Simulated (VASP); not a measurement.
OSZICAR of a VASP run on N:

**OSZICAR**
```
       N       E                     dE             d eps       ncg     rms           ort
SDA:   1    -0.459611026692E+01   -0.45961E+01    0.00000E+00     8   0.821E-01   0.000E+00
CGA:   2    -0.461838836082E+01   -0.22278E-01   -0.22162E-01     8   0.177E-01   0.860E-03
CGA:   3    -0.462240392531E+01   -0.40156E-02   -0.39939E-02     8   0.349E-02   0.582E-03
CGA:   4    -0.462355087238E+01   -0.11469E-02   -0.12306E-02     8   0.136E-02  -0.533E-03
CGA:   5    -0.462385884027E+01   -0.30797E-03   -0.31429E-03     8   0.347E-03  -0.740E-04
CGA:   6    -0.462395004949E+01   -0.91209E-04   -0.10297E-03     8   0.938E-04  -0.207E-05
 trl   7    -0.462394222825E+01    0.78212E-05   -0.41117E-04     8   0.933E-04  -0.113E-03
CGA:   8    -0.462398868093E+01   -0.38631E-04   -0.41117E-04     8   0.249E-04  -0.879E-05
 trl   9    -0.462398868031E+01    0.62414E-09   -0.72910E-05     8   0.225E-04   0.225E-04
SDA:  10    -0.462398868137E+01   -0.44247E-09   -0.72910E-05     8   0.229E-04   0.225E-04
 trl  11    -0.462398155922E+01    0.71222E-05    0.40486E-05     8   0.229E-04   0.149E-04
SDA:  12    -0.462398620128E+01    0.24801E-05    0.40486E-05     8   0.629E-05   0.109E-04
SDA:  13    -0.462398914762E+01   -0.29463E-05   -0.47289E-06     8   0.464E-05   0.535E-05
 trl  14    -0.462397655050E+01    0.12597E-04    0.10957E-04     8   0.464E-05   0.379E-05
SDA:  15    -0.462397958518E+01    0.95624E-05    0.10957E-04     8   0.275E-05   0.340E-05
SDA:  16    -0.462398037346E+01   -0.78829E-06   -0.80873E-06     8   0.275E-05   0.272E-05
   1 F= -.46239804E+01 E0= -.46239804E+01  d E =-.156744E-11  mag=     3.0000
```

Which electronic solver shows in the log?

It is the all-band conjugate-gradient solver (ALGO = All or Conjugate). It opens with a steepest-descent step (SDA), goes on with conjugate gradients (CGA), and returns to steepest descent from step 10 to the end. The INCAR had ALGO = All.

How was spin treated?

Collinear spin (ISPIN = 2): the summary line carries one mag value, 3.00 μB in the cell.

Can the final energy be trusted as converged?

Self-consistency was reached. It stopped with EDIFF = 1E-6, NELM = 200 (SCAN meta-GGA, plane waves, VASP's PBE PAW potentials (set 64)).

The cell is a free atom in a box. The total moment is imposed (NUPDOWN = 3) and is that of nitrogen's ground state, with three unpaired 2p electrons.
